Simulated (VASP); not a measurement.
A convergence study with VASP on Ni (fcc): one setting is varied, all else stays as given below, so the limit is that of these other settings.

```
CELL_PARAMETERS angstrom
      0.00000     1.76000     1.76000
      1.76000     0.00000     1.76000
      1.76000     1.76000     0.00000
ATOMIC_POSITIONS crystal
  Ni 0.00000 0.00000 0.00000
```
Starting moments (μB, in the order of the record's atoms Ni): 0.8.

All values below come from PBEsol GGA, VASP's PBE PAW potentials (set 64) (plane waves; VASP). The tightest run used: 550 eV cut-off, 28×28×28 Γ-centred mesh, first-order Methfessel-Paxton smearing of 0.10 eV, potentials Ni.

```csv
setting,E (eV/atom),pressure (GPa),moment (μB),irreducible k-points
1×1×1 mesh,-16.8940,-83.60,2.000,1
2×2×2 mesh,-3.8425,19.62,1.250,3
3×3×3 mesh,-5.9928,-2.63,1.111,4
5×5×5 mesh,-6.0438,-6.14,0.942,10
6×6×6 mesh,-6.1433,-10.94,0.639,16
7×7×7 mesh,-6.1089,-10.96,0.425,20
8×8×8 mesh,-6.1174,-9.79,0.699,29
9×9×9 mesh,-6.1233,-10.90,0.501,35
10×10×10 mesh,-6.1200,-9.46,0.730,47
12×12×12 mesh,-6.1166,-9.54,0.696,72
```

Task: These are the cheaper rows. Estimate the results at 28×28×28 mesh, and how far the last row shown lies from them.

Result: 
```tsv
quantity	tightest run	last row shown is off by
E (eV/atom)	-6.1176	0.0009
pressure (GPa)	-10.11	0.57
moment (μB)	0.622	0.075
```

The compound is Ni in the fcc structure. The cell was not relaxed at this level.
